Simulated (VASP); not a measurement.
# Si (a cell with a defect) in VASP: notebook

One crystal, Si (a cell with a defect), is run at these levels: PBE+D3(BJ); tasks: single point.

All numbers are computed with VASP 6.6.1; they aren't measurements. Logs are shortened: lines on timing, memory, paths and dates and some standing lists are left out, and cuts for length are marked.

### 1 Starting point

The cell holds a defect, 17 atoms: a = 7.679 Å, b = 7.679 Å, c = 7.679 Å, α = 60.00°, β = 60.00°, γ = 60.00°.

The cell was built by a generator and needn't be a form met in nature.

### 2 Single point, PBE+D3(BJ)

Contents of INCAR:

```
SYSTEM = Si
ALGO     = Normal         ! electronic algorithm
EDIFF    = 1E-6           ! SCF threshold, eV
ENCUT    = 520            ! plane-wave cutoff, eV
GGA      = PE             ! functional
ISIF     = 2              ! what is computed and relaxed
ISMEAR   = 0              ! smearing method
IVDW     = 12             ! dispersion correction
LASPH    = .TRUE.         ! aspherical terms in the spheres
LCHARG   = .FALSE.        ! write CHGCAR
LREAL    = Auto         
LWAVE    = .FALSE.        ! write WAVECAR
NBANDS   = 48             ! bands
NELM     = 80             ! most SCF steps
PREC     = Accurate       ! precision mode
SIGMA    = 0.02           ! smearing width, eV
```

Contents of KPOINTS:

```
k-points
0
G
  2 2 2
  0 0 0
```

Contents of POSCAR:

```
Si
1.0
    0.0000000000      5.4300000000      5.4300000000
    5.4300000000      0.0000000000      5.4300000000
    5.4300000000      5.4300000000      0.0000000000
Si
17
Direct
    0.0124275322     -0.0361971455      0.0114654696
    0.1231687845      0.1145428177      0.1234947514
   -0.0375218232      0.0013372928      0.5159534991
    0.1243895028      0.1138151013      0.6378340700
    0.0028147330      0.4867025783      0.0029279926
    0.1365767035      0.5904743094      0.1366273481
    0.0033841621      0.4857670350      0.5077467772
    0.1086948435      0.6274806630      0.6316924494
    0.5161845304      0.0030775322     -0.0358116022
    0.6389114180      0.1144661142      0.1236184162
    0.5205373849      0.0010270718      0.5164893186
    0.6026855433      0.1914586556      0.6035649171
    0.5077997238      0.4865733886      0.0029306630
    0.6315042357      0.6287861878      0.1082841621
    0.4755834254      0.5736519337      0.4754335175
    0.6324496317      0.6272778085      0.6317789134
    0.3340830571     -0.0037716390      0.3362408840
```

Potentials or basis: VASP PAW PBE potentials, release 64 (Si).

On the command line:

```bash
$ cat potpaw_PBE.64/Si/POTCAR > POTCAR
$ mpirun -np 1 vasp_std > vasp.out
```

OUTCAR:

```text
SYSTEM = Si
   EDIFF = 1E-6
   ENCUT = 520
   GGA = PE
   ISIF = 2
   ISMEAR = 0
   IVDW = 12
   LASPH = .TRUE.
   LREAL = Auto
   NELM = 80
   PREC = Accurate
 IVDW          = 12

 ion  position               nearest neighbor table
   1  0.012  0.964  0.011-   6 2.34  10 2.35   2 2.35   4 2.35
   2  0.123  0.115  0.123-   5 2.33   1 2.35  17 2.41   3 2.47   9 2.47
   3  0.962  0.001  0.516-  12 2.30   8 2.35  17 2.46   2 2.47   4 2.49
   4  0.124  0.114  0.638-   7 2.33   1 2.35  17 2.38  11 2.49   3 2.49
   5  0.003  0.487  0.003-   6 2.33   8 2.33  14 2.33   2 2.33
   6  0.137  0.590  0.137-   7 2.33  13 2.33   5 2.33   1 2.34
   7  0.003  0.486  0.508-  16 2.33   8 2.33   6 2.33   4 2.33
   8  0.109  0.627  0.632-   7 2.33   5 2.33  15 2.35   3 2.35
   9  0.516  0.003  0.964-  12 2.31  14 2.35  17 2.46   2 2.47  10 2.48
  10  0.639  0.114  0.124-  13 2.33   1 2.35  17 2.41  11 2.47   9 2.48
  11  0.521  0.001  0.516-  12 2.30  16 2.35  17 2.46  10 2.47   4 2.49
  12  0.603  0.191  0.604-  11 2.30   3 2.30   9 2.31  15 2.40
  13  0.508  0.487  0.003-  16 2.33   6 2.33  14 2.33  10 2.33
  14  0.632  0.629  0.108-  13 2.33   5 2.33  15 2.35   9 2.35
  15  0.476  0.574  0.475-  16 2.34   8 2.35  14 2.35  12 2.40  17 2.65
  16  0.632  0.627  0.632-   7 2.33  13 2.33  15 2.34  11 2.35
  17  0.334  0.996  0.336-   4 2.38  10 2.41   2 2.41   9 2.46  11 2.46   3 2.46  15 2.65

  LATTYP: Found a face centered cubic cell.
 ALAT       =    10.8600000000

  Lattice vectors:

 A1 = (   0.0000000000,   5.4300000000,   5.4300000000)
 A2 = (   5.4300000000,   0.0000000000,   5.4300000000)
 A3 = (   5.4300000000,   5.4300000000,   0.0000000000)

Analysis of symmetry for initial positions (statically):
=====================================================================
 Subroutine PRICEL returns:
 Original cell was already a primitive cell.

 Routine SETGRP: Setting up the symmetry group for a
 face centered cubic supercell.

 Subroutine GETGRP returns: Found  1 space group operations
 (whereof  1 operations were pure point group operations)
 out of a pool of 48 trial point group operations.

The static configuration has the point symmetry C_1 .

Analysis of symmetry for dynamics (positions and initial velocities):
=====================================================================
 Subroutine PRICEL returns:
 Original cell was already a primitive cell.

 Routine SETGRP: Setting up the symmetry group for a
 face centered cubic supercell.

 Subroutine GETGRP returns: Found  1 space group operations
 (whereof  1 operations were pure point group operations)
 out of a pool of 48 trial point group operations.

The dynamic configuration has the point symmetry C_1 .
[... 122 lines left out ...]
   PSTRESS=    0.0 pullay stress
   NELECT =      68.0000    total number of electrons
   NUPDOWN=      -1.0000    fix difference up-down
   EMIN   =  10.00;   EMAX   =-10.00  energy-range for DOS
   EFERMI =   0.00;   METHOD = LEGACY
   ISMEAR =     0;   SIGMA  =   0.02  broadening in eV -4-tet -1-fermi 0-gaus
   EFERMI_NEDOS =   21; number of points for ismear=-14 and -15
   IALGO  =     38    algorithm
   IMIX   =      4    mixing-type and parameters
     AMIX     =   0.40;   BMIX     =  1.00
     AMIX_MAG =   1.60;   BMIX_MAG =  1.00
  volume/ion in A,a.u.               =      18.84       127.11
  Fermi-wavevector in a.u.,A,eV,Ry     =   0.976715  1.845724 12.979587  0.953973
  Thomas-Fermi vector in A             =   2.107356
   LORBIT       =      0    0 simple, 1 ext, 2 COOP (PROOUT), +10 PAW based schemes
   GGA     = PE    functional components
   LHFCALC =     F    Hartree Fock is set to
   AEXX    =    0.0000 exact exchange contribution
   IVDW    =    12    specifies the selected vdW correction
   LEPSILON=     F    determine dielectric tensor
   LRPA    =     F    only Hartree local field effects (RPA)
 non-spin polarized calculation
 Gauss-broadening in eV      SIGMA  =   0.02
  energy-cutoff  :      520.00
  volume of cell :      320.21
 maximum number of plane-waves:      8646
 NGX is ok and might be reduce to    60
   NGX = 29   NGY = 29   NGZ = 29

 number of electron      68.0000000 magnetization

 Free energy of the ion-electron system (eV)
  ---------------------------------------------------
  ext. energy  EPLUGINS =         0.00000000
  ---------------------------------------------------
  free energy    TOTEN  =       -87.70523258 eV

  energy without entropy =      -87.69971229  energy(sigma->0) =      -87.70247244

 E-fermi :   6.7585     XC(G=0):  -9.6958

 val. band max:        6.7533401102   @ k =   0.0000   0.0000   0.0000
 cond. band min:       6.7599298551   @ k =   0.5000   0.0000   0.5000
 fundamental gap:      0.0065897449
 Fermi energy:         6.7585121157

 k-point     1 :       0.0000    0.0000    0.0000
  band No.  band energies     occupation
      1      -6.2292      2.00000
      2      -3.8630      2.00000
      3      -3.6038      2.00000
      4      -3.5945      2.00000
      5      -3.3969      2.00000
      6      -2.6947      2.00000
[... 381 lines left out ...]
     45      10.2719      0.00000
     46      10.4132      0.00000
 [bands above 46 left out]

------------------------ aborting loop because EDIFF is reached ----------------------------------------

 Edisp (eV)   -5.64634

 E8    (eV) :    -2.3358

  FORCE on cell =-STRESS in cart. coord.  units (eV):
  Direction    XX          YY          ZZ          XY          YZ          ZX
  --------------------------------------------------------------------------------------
  -------------------------------------------------------------------------------------
  Total       2.97814     2.86902     2.88487     1.03066     1.00447    -1.03523
  in kB      14.90136    14.35539    14.43467     5.15700     5.02593    -5.17984
  external pressure =       14.56 kB  Pullay stress =        0.00 kB

 VOLUME and BASIS-vectors are now :
 -----------------------------------------------------------------------------
  energy-cutoff  :      520.00
  volume of cell :      320.21
      direct lattice vectors                 reciprocal lattice vectors
     0.000000000  5.430000000  5.430000000    -0.092081031  0.092081031  0.092081031
     5.430000000  0.000000000  5.430000000     0.092081031 -0.092081031  0.092081031
     5.430000000  5.430000000  0.000000000     0.092081031  0.092081031 -0.092081031

 POSITION                                       TOTAL-FORCE (eV/Angst)
 -----------------------------------------------------------------------------------
      5.29571      0.12974      5.30093         0.013846     -0.011290      0.012726
      1.29254      1.33938      1.29077         0.002118      0.013436      0.006374
      2.80889      8.02788      5.23352         0.015733      0.003047     -0.008813
      4.08146      4.13887      1.29345        -0.009581     -0.000411     -0.002573
      2.65869      0.03118      2.65808         0.006021     -0.000268      0.005119
      3.94816      1.48350      3.94789         0.012144     -0.015051      0.014561
[... 9 lines left out ...]
      6.83668      6.86476      6.84032        -0.003399      0.003910     -0.004051
      7.23531      3.63986      7.22359        -0.050171      0.029736     -0.031983
 -----------------------------------------------------------------------------------
    total drift:                                0.000881     -0.004292      0.003044

  FREE ENERGIE OF THE ION-ELECTRON SYSTEM (eV)
  ---------------------------------------------------
  free  energy   TOTEN  =       -93.3515682141 eV

  energy  without entropy=      -93.3460479223  energy(sigma->0) =      -93.34880807
```

OSZICAR:

```text
N       E                     dE             d eps       ncg     rms          rms(c)
DAV:   1     0.163495428530E+03    0.16350E+03   -0.26098E+04   768   0.117E+03
DAV:   2    -0.743293561574E+02   -0.23782E+03   -0.22515E+03   928   0.170E+02
DAV:   3    -0.889420169759E+02   -0.14613E+02   -0.14266E+02  1000   0.373E+01
DAV:   4    -0.892589948364E+02   -0.31698E+00   -0.31553E+00   936   0.674E+00
DAV:   5    -0.892668267375E+02   -0.78319E-02   -0.78267E-02   960   0.101E+00    0.145E+01
DAV:   6    -0.881357794050E+02    0.11310E+01   -0.10055E+00   912   0.307E+00    0.878E+00
DAV:   7    -0.877016987069E+02    0.43408E+00   -0.10113E+00   896   0.310E+00    0.164E+00
DAV:   8    -0.877034081428E+02   -0.17094E-02   -0.10710E-01   944   0.114E+00    0.480E-01
DAV:   9    -0.877036264837E+02   -0.21834E-03   -0.12156E-02   904   0.390E-01    0.293E-01
DAV:  10    -0.877047588582E+02   -0.11324E-02   -0.26521E-03   912   0.173E-01    0.143E-01
DAV:  11    -0.877051309880E+02   -0.37213E-03   -0.36080E-04   896   0.705E-02    0.607E-02
DAV:  12    -0.877052254979E+02   -0.94510E-04   -0.11338E-04   888   0.396E-02    0.132E-02
DAV:  13    -0.877052310987E+02   -0.56008E-05   -0.91881E-06   976   0.110E-02    0.607E-03
DAV:  14    -0.877052324943E+02   -0.13957E-05   -0.19175E-06   664   0.514E-03    0.208E-03
DAV:  15    -0.877052325830E+02   -0.88637E-07   -0.25285E-07   576   0.192E-03
   1 F= -.93351568E+02 E0= -.93348808E+02  d E =-.552029E-02
```

stdout:

```text
POSCAR found type information on POSCAR Si
 POSCAR found :  1 types and      17 ions
 scaLAPACK will be used
 LDA part: xc-table for (Slater+PW92), standard interpolation
 POSCAR, INCAR and KPOINTS ok, starting setup
 FFT: planning ... GRIDC
 FFT: planning ... GRID_SOFT
 FFT: planning ... GRID
 WAVECAR not read
 entering main loop
```

It took 96 s on 1 thread of Intel Xeon 6975P-C (Granite Rapids), shared host; peak memory 0.45 GiB.

What came out:

| Item | Value |
| --- | --- |
| Free energy | -93.3516 eV |
| Pressure | 1.5 GPa |
| Largest force | 0.067 eV/Å |
| Band gap on the k mesh | none (metal or under the smearing width) |
| Dispersion energy per atom | -0.332 eV |

Forces in eV/Å, atoms in the order of the input:
```
Si   0.014 -0.011  0.013
Si   0.002  0.013  0.006
Si   0.016  0.003 -0.009
Si  -0.010  0.000 -0.003
Si   0.006  0.000  0.005
Si   0.012 -0.015  0.015
Si  -0.002 -0.007  0.009
Si  -0.001  0.004 -0.003
Si  -0.017 -0.007  0.011
Si  -0.001 -0.006 -0.016
Si   0.015  0.007  0.001
Si   0.004 -0.002  0.003
Si   0.010 -0.005 -0.001
Si  -0.005  0.007 -0.005
Si   0.010 -0.013  0.011
Si  -0.003  0.004 -0.004
Si  -0.050  0.030 -0.032
```

Caveat: the k mesh is coarse (spacing up to 0.50 Å⁻¹), so the values aren't converged.

### 3 Single point, PBE+D3(BJ)

Contents of INCAR:

```
PREC = Accurate
ENCUT = 520
EDIFF = 1E-6
ISMEAR = 0
SIGMA = 0.02
LREAL = Auto
LASPH = T
NELM = 80
ALGO = Normal
ISIF = 2
LWAVE = F
LCHARG = F
GGA = PE
IVDW = 12
NBANDS = 48
```

Contents of KPOINTS:

```
Automatic mesh
0
Gamma
  2 2 2
```

Contents of POSCAR:

```
Si
1.0
    0.0000000000      5.4300000000      5.4300000000
    5.4300000000      0.0000000000      5.4300000000
    5.4300000000      5.4300000000      0.0000000000
Si
17
Direct
    0.0080426335     -0.0232687845      0.0074848066
    0.1210715470      0.1205378453      0.1212540516
   -0.0208641805      0.0057247698      0.5068739411
    0.1219999079      0.1197129834      0.6367595764
    0.0007303867      0.4924441989      0.0008541436
    0.1325859116      0.6029965930      0.1321282689
    0.0015802947      0.4914786372      0.5058029466
    0.1149900552      0.6269324125      0.6287821363
    0.5067184162      0.0068500921     -0.0202279926
    0.6374138122      0.1203874770      0.1213692449
    0.5087258748      0.0054894107      0.5071612339
    0.6115084715      0.1653488029      0.6121502762
    0.5062675875      0.4922701657      0.0009701657
    0.6286749540      0.6281294659      0.1147186004
    0.4879707182      0.5365569061      0.4878994475
    0.6297356354      0.6266862799      0.6289389503
    0.3572578269     -0.0722298343      0.3583138122
```

Potentials or basis: VASP PAW PBE potentials, release 64 (Si).

On the command line:

```bash
$ cat potpaw_PBE.64/Si/POTCAR > POTCAR
$ mpirun -np 1 vasp_std > vasp.out
```

It took 97 s on 1 thread of Intel Xeon 6975P-C (Granite Rapids), shared host; peak memory 0.45 GiB.

The run converged. Its results:

| Quantity | Value |
| --- | --- |
| Free energy | -93.5161 eV |
| Pressure | 2.1 GPa |
| Largest force | 0.293 eV/Å |
| Band gap on the k mesh | none (metal or under the smearing width) |
| Dispersion energy per atom | -0.332 eV |

Forces in eV/Å, atoms in the order of the input:
```
Si   0.045 -0.044  0.043
Si   0.026 -0.026  0.027
Si  -0.012  0.025  0.097
Si   0.028 -0.025  0.025
Si   0.023 -0.027  0.023
Si   0.042 -0.044  0.044
Si   0.025 -0.025  0.025
Si  -0.003  0.003  0.034
Si   0.088  0.019 -0.017
Si   0.025 -0.026  0.026
Si  -0.012 -0.099 -0.024
Si  -0.065  0.061 -0.062
Si   0.023 -0.023  0.026
Si   0.034  0.006 -0.005
Si  -0.091  0.092 -0.091
Si  -0.003 -0.034 -0.003
Si  -0.173  0.167 -0.168
```

Stress tensor (GPa, compression positive):
```
 2.15  0.26 -0.25
 0.26  2.03  0.26
-0.25  0.26  2.05
```

Levels at points of the mesh, in eV from the Fermi level:
| k point | band 31 | band 32 | band 33 | band 34 | band 35 | band 36 | band 37 | band 38 |
| --- | --- | --- | --- | --- | --- | --- | --- | --- |
| (0.00, 0.00, 0.00) | -0.86 | -0.79 | -0.79 | -0.46 | -0.13 | -0.13 | 0.09 | 0.10 |
| (0.50, 0.00, 0.00) | -1.46 | -1.44 | -1.22 | -0.24 | 0.28 | 0.75 | 0.81 | 0.90 |
| (0.00, 0.50, 0.00) | -1.55 | -1.39 | -1.39 | -0.36 | 0.40 | 0.43 | 1.05 | 1.05 |
| (0.00, 0.00, 0.50) | -1.46 | -1.44 | -1.22 | -0.24 | 0.27 | 0.76 | 0.81 | 0.91 |
| (0.50, 0.50, 0.50) | -1.46 | -1.44 | -1.23 | -0.24 | 0.28 | 0.75 | 0.81 | 0.90 |
| (0.50, 0.50, 0.00) | -2.00 | -1.85 | -0.93 | 0.01 | 0.55 | 1.09 | 1.19 | 1.23 |
| (0.00, 0.50, 0.50) | -1.99 | -1.85 | -0.94 | 0.01 | 0.55 | 1.09 | 1.20 | 1.23 |
| (0.50, 0.00, 0.50) | -2.00 | -1.85 | -0.93 | 0.00 | 0.55 | 1.09 | 1.19 | 1.23 |

Caveat: the k mesh is coarse (spacing up to 0.50 Å⁻¹), so the values aren't converged.

### 4 Single point, PBE+D3(BJ)

Contents of INCAR:

```
SYSTEM = Si
  PREC = Accurate
  ENCUT = 520
  EDIFF = 1E-6
  ISMEAR = 0
  SIGMA = 0.02
  LREAL = Auto
  LASPH = .TRUE.
  NELM = 80
  ALGO = Normal
  ISIF = 2
  LWAVE = .FALSE.
  LCHARG = .FALSE.
  GGA = PE
  IVDW = 12
  NBANDS = 48
```

Contents of KPOINTS:

```
regular mesh
0
G
  2 2 2
  0 0 0
```

Contents of POSCAR:

```
Si
1.0
    0.0000000000      5.4300000000      5.4300000000
    5.4300000000      0.0000000000      5.4300000000
    5.4300000000      5.4300000000      0.0000000000
Si
17
Direct
    0.0008332413     -0.0010809392      0.0004369245
    0.1221257827      0.1283646409      0.1219882136
   -0.0065325967      0.0026948435      0.5021664825
    0.1218435543      0.1285995396      0.6280700737
    0.0003326888      0.5010032228      0.0001960405
    0.1250512891      0.6253253223      0.1249345304
    0.0003101289      0.5012198895      0.4986639042
    0.1220505525      0.6225866483      0.6278273481
    0.5023182320      0.0028198895     -0.0066077348
    0.6284306630      0.1288065378      0.1214892265
    0.5020616022      0.0028927256      0.5017039595
    0.6248633517      0.1255817680      0.6247907919
    0.4987522099      0.5014058011      0.0001056169
    0.6278953959      0.6226686924      0.1219813996
    0.5020381215      0.4941887661      0.5019933702
    0.6278611418      0.6226843462      0.6277141805
    0.3749111418     -0.1241369245      0.3747417127
```

On the command line:

```bash
$ cat potpaw_PBE.64/Si/POTCAR > POTCAR
$ mpirun -np 1 vasp_std > vasp.out
```

Run time: 93 s. Hardware: 1 thread of Intel Xeon 6975P-C (Granite Rapids), shared host; peak memory 0.45 GiB.

The run converged. Its results:

```yaml
Free_energy: -93.6335 eV
Pressure: 2.4 GPa
Largest_force: 0.020 eV/Å
Band_gap_on_the_k_mesh: none (metal or under the smearing width)
Dispersion_energy_per_atom: -0.332 eV
```

Forces in eV/Å, atoms in the order of the input:
```
Si   0.000 -0.008 -0.005
Si   0.010  0.004  0.012
Si   0.001 -0.001  0.000
Si  -0.009 -0.006  0.011
Si   0.002  0.015 -0.002
Si  -0.002  0.001 -0.003
Si  -0.017 -0.003 -0.009
Si   0.008 -0.002  0.009
Si  -0.002 -0.002  0.003
Si   0.008 -0.005 -0.014
Si   0.005  0.007  0.006
Si  -0.001  0.003 -0.001
Si  -0.009  0.001 -0.017
Si   0.006 -0.001  0.010
Si   0.000  0.001  0.000
Si   0.005 -0.005  0.009
Si  -0.006  0.000 -0.008
```

Levels at points of the mesh, in eV from the Fermi level:
```tsv
k point	band 31	band 32	band 33	band 34	band 35	band 36	band 37	band 38
(0.00, 0.00, 0.00)	-0.83	-0.83	-0.83	-0.25	-0.25	-0.24	0.08	0.08
(0.50, 0.00, 0.00)	-1.58	-1.44	-1.44	-0.35	0.53	0.53	0.89	0.89
(0.00, 0.50, 0.00)	-1.58	-1.44	-1.44	-0.35	0.52	0.53	0.89	0.89
(0.00, 0.00, 0.50)	-1.59	-1.44	-1.44	-0.35	0.53	0.53	0.89	0.89
(0.50, 0.50, 0.50)	-1.59	-1.44	-1.44	-0.35	0.53	0.53	0.89	0.89
(0.50, 0.50, 0.00)	-2.03	-1.90	-1.00	0.01	0.71	1.01	1.02	1.14
(0.00, 0.50, 0.50)	-2.03	-1.90	-1.00	0.01	0.71	1.01	1.02	1.14
(0.50, 0.00, 0.50)	-2.03	-1.90	-1.00	0.01	0.71	1.01	1.02	1.14
```

Caveat: the k mesh is coarse (spacing up to 0.50 Å⁻¹), so the values aren't converged.
